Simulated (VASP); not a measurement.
All values below come from PBE GGA, VASP's PBE PAW potentials (set 64) (plane waves; VASP 6.6.1).

The input files of a VASP run:

### INCAR
```
GGA=PE   ! PBE
NELM=100   ! most electronic steps
SIGMA=0.272   ! width (eV)
ISIF=2
LREAL=F   ! projection in real space or not
ALGO=Normal
ISMEAR=0   ! Gaussian
LCHARG=F
ENCUT=300   ! plane-wave cut-off (eV)
ISPIN=2   ! spin-polarised
LMAXMIX=6   ! l cut-off of mixed one-centre charges
PREC=Accurate
EDIFF=1E-6   ! SCF stop (eV)
LASPH=T
LWAVE=F
SYSTEM=Dy
LORBIT=11
```

File KPOINTS:
```
kpoints
0
gamma
  7 7 2
```

**POSCAR**
```
Dy
1
    3.4711140000     0.0000000000     0.0000000000
   -1.7355560000     3.0060730000     0.0000000000
    0.0000000000     0.0000000000    11.1161640000
Dy
4
Direct
  0.0000000000   0.0000000000   0.0000000000
  0.0000000000   0.0000000000   0.5000000000
  0.3333330000   0.6666670000   0.2500000000
  0.6666670000   0.3333330000   0.7500000000
```

POTCAR, in this order: Dy (PBE.64 set). Program: vasp_std. The INCAR's line for the spin-polarised start is left out here.

Output of the run:

OSZICAR:
```
...
DAV:  12    -0.341764040538E+02    0.28332E+02   -0.26079E+01  4572   0.349E+01    0.894E+01
DAV:  13    -0.394620774666E+02   -0.52857E+01   -0.54339E+00  5560   0.232E+01    0.117E+02
DAV:  14    -0.379172825263E+02    0.15448E+01   -0.99449E+00  4984   0.262E+01    0.986E+01
DAV:  15    -0.360939168629E+02    0.18234E+01   -0.14024E+00  6362   0.946E+00    0.108E+02
DAV:  16    -0.358485099598E+02    0.24541E+00   -0.45692E-01  6344   0.215E+00    0.109E+02
DAV:  17    -0.358917705613E+02   -0.43261E-01   -0.37845E-02  6574   0.926E-01    0.110E+02
DAV:  18    -0.370701013437E+02   -0.11783E+01   -0.51361E-02  5150   0.408E+00    0.116E+02
DAV:  19    -0.389269710492E+02   -0.18569E+01   -0.15514E-01  5426   0.549E+00    0.122E+02
DAV:  20    -0.348161329428E+02    0.41108E+01   -0.91194E-01  4618   0.142E+01    0.109E+02
DAV:  21    -0.443779927564E+02   -0.95619E+01   -0.19855E+01  4848   0.524E+01    0.106E+02
DAV:  22    -0.538973920994E+02   -0.95194E+01   -0.60801E+00  5256   0.178E+01    0.113E+02
DAV:  23    -0.619833038768E+02   -0.80859E+01   -0.16596E+00  6030   0.721E+00    0.138E+02
DAV:  24    -0.629599540124E+02   -0.97665E+00   -0.30134E-01  6096   0.184E+00    0.142E+02
DAV:  25    -0.569378711565E+02    0.60221E+01   -0.33467E-01  4954   0.414E+00    0.133E+02
DAV:  26    -0.505086481060E+02    0.64292E+01   -0.38642E-01  5468   0.446E+00    0.121E+02
DAV:  27    -0.494015223044E+02    0.11071E+01   -0.20809E-01  5922   0.339E+00    0.111E+02
DAV:  28    -0.359166706908E+02    0.13485E+02   -0.37509E+00  4824   0.147E+01    0.749E+01
DAV:  29    -0.312359996510E+02    0.46807E+01   -0.52209E+00  6102   0.122E+01    0.348E+01
DAV:  30    -0.313781399315E+02   -0.14214E+00   -0.80491E-01  6068   0.394E+00    0.365E+01
DAV:  31    -0.324270005181E+02   -0.10489E+01   -0.15181E+00  4930   0.142E+01    0.470E+01
DAV:  32    -0.327345894772E+02   -0.30759E+00   -0.20829E-01  5414   0.390E+00    0.469E+01
DAV:  33    -0.327505275983E+02   -0.15938E-01   -0.64276E-02  6362   0.128E+00    0.451E+01
DAV:  34    -0.328929837750E+02   -0.14246E+00   -0.10593E-02  6524   0.828E-01    0.455E+01
DAV:  35    -0.329275812330E+02   -0.34597E-01   -0.37469E-02  5396   0.176E+00    0.444E+01
DAV:  36    -0.321960290809E+02    0.73155E+00   -0.31040E-01  5220   0.559E+00    0.431E+01
DAV:  37    -0.324620491524E+02   -0.26602E+00   -0.12701E-01  5328   0.470E+00    0.445E+01
DAV:  38    -0.327251405783E+02   -0.26309E+00   -0.39444E-02  5890   0.218E+00    0.446E+01
DAV:  39    -0.326263893908E+02    0.98751E-01   -0.21895E-02  5884   0.135E+00    0.453E+01
DAV:  40    -0.334829492637E+02   -0.85656E+00   -0.69036E-02  4634   0.591E+00    0.477E+01
DAV:  41    -0.336083608820E+02   -0.12541E+00   -0.27159E-02  5214   0.170E+00    0.491E+01
DAV:  42    -0.335713878672E+02    0.36973E-01   -0.58624E-03  5828   0.578E-01    0.507E+01
DAV:  43    -0.333909810835E+02    0.18041E+00   -0.42035E-03  5424   0.769E-01    0.495E+01
DAV:  44    -0.327274907361E+02    0.66349E+00   -0.27568E-02  4924   0.227E+00    0.460E+01
DAV:  45    -0.320757705841E+02    0.65172E+00   -0.56610E-02  5000   0.382E+00    0.417E+01
DAV:  46    -0.315516163788E+02    0.52415E+00   -0.82326E-02  5124   0.536E+00    0.374E+01
DAV:  47    -0.314627776331E+02    0.88839E-01   -0.63938E-02  6292   0.230E+00    0.332E+01
DAV:  48    -0.312232847568E+02    0.23949E+00   -0.21510E-01  5566   0.329E+00    0.265E+01
DAV:  49    -0.313996766238E+02   -0.17639E+00   -0.32461E-02  6074   0.230E+00    0.274E+01
DAV:  50    -0.312401182786E+02    0.15956E+00   -0.21309E-01  5050   0.428E+00    0.197E+01
DAV:  51    -0.320543765474E+02   -0.81426E+00   -0.18592E+00  4844   0.203E+01    0.321E+01
DAV:  52    -0.317711935510E+02    0.28318E+00   -0.18269E-01  5326   0.388E+00    0.294E+01
DAV:  53    -0.316293956815E+02    0.14180E+00   -0.45236E-02  6606   0.156E+00    0.276E+01
DAV:  54    -0.315422005922E+02    0.87195E-01   -0.18233E-02  6666   0.113E+00    0.255E+01
DAV:  55    -0.314653037101E+02    0.76897E-01   -0.19735E-02  6510   0.128E+00    0.230E+01
DAV:  56    -0.313969251967E+02    0.68379E-01   -0.13727E+00  5328   0.125E+01    0.140E+01
DAV:  57    -0.313345662477E+02    0.62359E-01   -0.16275E-01  5636   0.401E+00    0.111E+01
DAV:  58    -0.312380483578E+02    0.96518E-01   -0.48713E-02  6828   0.270E+00    0.848E+00
DAV:  59    -0.312660730279E+02   -0.28025E-01   -0.13997E-02  6414   0.127E+00    0.833E+00
DAV:  60    -0.312879854737E+02   -0.21912E-01   -0.15366E-01  5064   0.600E+00    0.840E+00
DAV:  61    -0.314042215099E+02   -0.11624E+00   -0.10160E+00  4864   0.116E+01    0.168E+01
DAV:  62    -0.313591626048E+02    0.45059E-01   -0.37272E-02  5404   0.116E+00    0.166E+01
DAV:  63    -0.313425432178E+02    0.16619E-01   -0.72591E-03  6606   0.466E-01    0.169E+01
DAV:  64    -0.312374174866E+02    0.10513E+00   -0.46329E-02  5582   0.261E+00    0.130E+01
DAV:  65    -0.312523872075E+02   -0.14970E-01   -0.20716E-03  5644   0.385E-01    0.127E+01
DAV:  66    -0.312088723569E+02    0.43515E-01   -0.57718E-01  4852   0.871E+00    0.638E+00
DAV:  67    -0.312781989634E+02   -0.69327E-01   -0.41513E-02  5584   0.277E+00    0.713E+00
DAV:  68    -0.313051426540E+02   -0.26944E-01   -0.44204E-02  5908   0.270E+00    0.571E+00
DAV:  69    -0.313532452971E+02   -0.48103E-01   -0.28450E-02  6012   0.227E+00    0.518E+00
DAV:  70    -0.313674357952E+02   -0.14190E-01   -0.89640E-03  6458   0.148E+00    0.528E+00
DAV:  71    -0.316524502709E+02   -0.28501E+00   -0.42631E-01  5362   0.888E+00    0.112E+01
DAV:  72    -0.316930511875E+02   -0.40601E-01   -0.36341E-02  5772   0.269E+00    0.115E+01
DAV:  73    -0.317355872477E+02   -0.42536E-01   -0.10161E-02  6628   0.167E+00    0.118E+01
DAV:  74    -0.317429181978E+02   -0.73310E-02   -0.64816E-03  6154   0.511E-01    0.119E+01
DAV:  75    -0.317504862945E+02   -0.75681E-02   -0.96463E-04  6710   0.660E-01    0.120E+01
DAV:  76    -0.317593696886E+02   -0.88834E-02   -0.10030E-02  5568   0.320E+00    0.114E+01
DAV:  77    -0.318011347239E+02   -0.41765E-01   -0.49881E-03  5506   0.267E+00    0.117E+01
DAV:  78    -0.318186754840E+02   -0.17541E-01   -0.55367E-03  5516   0.296E+00    0.116E+01
DAV:  79    -0.317014550931E+02    0.11722E+00   -0.13982E-02  5276   0.399E+00    0.105E+01
DAV:  80    -0.315636320753E+02    0.13782E+00   -0.45697E-02  5470   0.380E+00    0.792E+00
DAV:  81    -0.315003144258E+02    0.63318E-01   -0.37773E-02  5718   0.282E+00    0.599E+00
DAV:  82    -0.315118729930E+02   -0.11559E-01   -0.22141E-02  5736   0.154E+00    0.553E+00
DAV:  83    -0.315087870396E+02    0.30860E-02   -0.62780E-03  6038   0.730E-01    0.572E+00
DAV:  84    -0.315076138647E+02    0.11732E-02   -0.12883E-03  6918   0.271E-01    0.572E+00
DAV:  85    -0.315116062986E+02   -0.39924E-02   -0.40957E-04  6728   0.249E-01    0.580E+00
DAV:  86    -0.315094548709E+02    0.21514E-02   -0.20119E-03  5968   0.787E-01    0.519E+00
DAV:  87    -0.315059159131E+02    0.35390E-02   -0.32911E-04  5978   0.332E-01    0.502E+00
DAV:  88    -0.315017785389E+02    0.41374E-02   -0.27662E-03  5188   0.895E-01    0.436E+00
DAV:  89    -0.315132049439E+02   -0.11426E-01   -0.47317E-03  5340   0.143E+00    0.367E+00
DAV:  90    -0.315101989993E+02    0.30059E-02   -0.16451E-03  6052   0.608E-01    0.357E+00
DAV:  91    -0.315126918830E+02   -0.24929E-02   -0.77137E-03  5172   0.143E+00    0.370E+00
DAV:  92    -0.315297429096E+02   -0.17051E-01   -0.28075E-03  5524   0.187E+00    0.368E+00
DAV:  93    -0.315306213518E+02   -0.87844E-03   -0.13979E-03  6370   0.265E-01    0.381E+00
DAV:  94    -0.315299686539E+02    0.65270E-03   -0.17698E-04  6942   0.188E-01    0.378E+00
DAV:  95    -0.315313783623E+02   -0.14097E-02   -0.16809E-04  6090   0.155E-01    0.388E+00
DAV:  96    -0.315444165873E+02   -0.13038E-01   -0.25491E-02  5004   0.351E+00    0.428E+00
DAV:  97    -0.315389969567E+02    0.54196E-02   -0.57126E-03  5328   0.150E+00    0.355E+00
DAV:  98    -0.315469129957E+02   -0.79160E-02   -0.41559E-03  5550   0.153E+00    0.347E+00
DAV:  99    -0.315544962115E+02   -0.75832E-02   -0.15267E-03  5586   0.125E+00    0.337E+00
DAV: 100    -0.315563836755E+02   -0.18875E-02   -0.82243E-04  6610   0.327E-01
   1 F= -.31556384E+02 E0= -.31193840E+02  d E =-.725088E+00  mag=    19.3712
```

OUTCAR:
```
------------------------ aborting loop EDIFF was not reached (unconverged)  ----------------------------
  FORCE on cell =-STRESS in cart. coord.  units (eV):
  Direction    XX          YY          ZZ          XY          YZ          ZX
  --------------------------------------------------------------------------------------
  Total        1.4522465      1.4522466      2.6850314      0.0000005      0.0000000     -0.0000000
  in kB       20.0598455     20.0598468     37.0882731      0.0000067      0.0000000     -0.0000000
  external PRESSURE =      25.7359885 kB  Pullay stress =       0.0000000 kB
  volume of cell :      115.99
      direct lattice vectors                 reciprocal lattice vectors
     3.471114000  0.000000000  0.000000000     0.288091950  0.166329864  0.000000000
    -1.735556000  3.006073000  0.000000000     0.000000000  0.332659919  0.000000000
     0.000000000  0.000000000 11.116164000     0.000000000  0.000000000  0.089959090
 POSITION                                       TOTAL-FORCE (eV/Angst)
 -----------------------------------------------------------------------------------
      0.00000      0.00000      0.00000         0.000000      0.000000      0.000000
      0.00000      0.00000      5.55808         0.000000      0.000000      0.000000
     -0.00000      2.00405      2.77904         0.000000     -0.000000     -0.000000
      1.73556      1.00202      8.33712        -0.000000      0.000000     -0.000000
 -----------------------------------------------------------------------------------
    total drift:                                0.000000     -0.000000      0.000000
  FREE ENERGIE OF THE ION-ELECTRON SYSTEM (eV)
  ---------------------------------------------------
  free  energy   TOTEN  =       -31.5563836755 eV

  energy  without entropy=      -30.8312960514  energy(sigma->0) =      -31.19383986

 total charge

# of ion       s       p       d       f       tot
--------------------------------------------------
    1        2.172   5.788   0.583   9.239  17.781
    2        2.172   5.788   0.583   9.239  17.781
    3        2.175   5.785   0.583   9.279  17.823
    4        2.175   5.785   0.583   9.279  17.823
--------------------------------------------------
tot          8.694  23.145   2.332  37.037  71.208

 magnetization (x)

# of ion       s       p       d       f       tot
--------------------------------------------------
    1        0.009  -0.042   0.088   4.609   4.664
    2        0.009  -0.042   0.088   4.609   4.664
    3        0.010  -0.039   0.090   4.575   4.635
    4        0.010  -0.039   0.090   4.575   4.635
--------------------------------------------------
tot          0.038  -0.162   0.356  18.367  18.599
```
(Selected blocks of OUTCAR.)

**stdout**
```
...
DAV:  81    -0.315003144258E+02    0.63318E-01   -0.37773E-02  5718   0.282E+00    0.599E+00
DAV:  82    -0.315118729930E+02   -0.11559E-01   -0.22141E-02  5736   0.154E+00    0.553E+00
DAV:  83    -0.315087870396E+02    0.30860E-02   -0.62780E-03  6038   0.730E-01    0.572E+00
DAV:  84    -0.315076138647E+02    0.11732E-02   -0.12883E-03  6918   0.271E-01    0.572E+00
DAV:  85    -0.315116062986E+02   -0.39924E-02   -0.40957E-04  6728   0.249E-01    0.580E+00
DAV:  86    -0.315094548709E+02    0.21514E-02   -0.20119E-03  5968   0.787E-01    0.519E+00
DAV:  87    -0.315059159131E+02    0.35390E-02   -0.32911E-04  5978   0.332E-01    0.502E+00
DAV:  88    -0.315017785389E+02    0.41374E-02   -0.27662E-03  5188   0.895E-01    0.436E+00
DAV:  89    -0.315132049439E+02   -0.11426E-01   -0.47317E-03  5340   0.143E+00    0.367E+00
DAV:  90    -0.315101989993E+02    0.30059E-02   -0.16451E-03  6052   0.608E-01    0.357E+00
DAV:  91    -0.315126918830E+02   -0.24929E-02   -0.77137E-03  5172   0.143E+00    0.370E+00
DAV:  92    -0.315297429096E+02   -0.17051E-01   -0.28075E-03  5524   0.187E+00    0.368E+00
DAV:  93    -0.315306213518E+02   -0.87844E-03   -0.13979E-03  6370   0.265E-01    0.381E+00
DAV:  94    -0.315299686539E+02    0.65270E-03   -0.17698E-04  6942   0.188E-01    0.378E+00
DAV:  95    -0.315313783623E+02   -0.14097E-02   -0.16809E-04  6090   0.155E-01    0.388E+00
DAV:  96    -0.315444165873E+02   -0.13038E-01   -0.25491E-02  5004   0.351E+00    0.428E+00
DAV:  97    -0.315389969567E+02    0.54196E-02   -0.57126E-03  5328   0.150E+00    0.355E+00
DAV:  98    -0.315469129957E+02   -0.79160E-02   -0.41559E-03  5550   0.153E+00    0.347E+00
DAV:  99    -0.315544962115E+02   -0.75832E-02   -0.15267E-03  5586   0.125E+00    0.337E+00
DAV: 100    -0.315563836755E+02   -0.18875E-02   -0.82243E-04  6610   0.327E-01

 -----------------------------------------------------------------------------
|                                                                             |
|           W    W    AA    RRRRR   N    N  II  N    N   GGGG   !!!           |
|           W    W   A  A   R    R  NN   N  II  NN   N  G    G  !!!           |
|           W    W  A    A  R    R  N N  N  II  N N  N  G       !!!           |
|           W WW W  AAAAAA  RRRRR   N  N N  II  N  N N  G  GGG   !            |
|           WW  WW  A    A  R   R   N   NN  II  N   NN  G    G                |
|           W    W  A    A  R    R  N    N  II  N    N   GGGG   !!!           |
|                                                                             |
|     The electronic self-consistency was not achieved in the given           |
|     number of steps (NELM). The forces and other quantities evaluated       |
|     might not be reliable so examine the results carefully. If you find     |
|     spurious results, we suggest increasing NELM, if you were close to      |
|     convergence or switching to a different ALGO or adjusting the           |
|     density mixing parameters otherwise.                                    |
|                                                                             |
 -----------------------------------------------------------------------------

   1 F= -.31556384E+02 E0= -.31193840E+02  d E =-.725088E+00  mag=    19.3712
```

Convergence was not reached, so the energy, moments and stress are those of the last step, not of a settled state. The 4f electrons are in the valence here, and plain PBE without a U or spin–orbit coupling describes such an open, localised shell poorly.

At this cut-off the stress carries a Pulay error, which pulls relaxed volumes low. The run has a ferromagnetic start, with 5 μB on each atom.

The structure comes from a computed database's Dy entry; how it stands against other phases isn't given here. The cell was not relaxed at this level: its lattice is the entry's scaled by 0.98, so its volume is 5.9 % below the entry's.
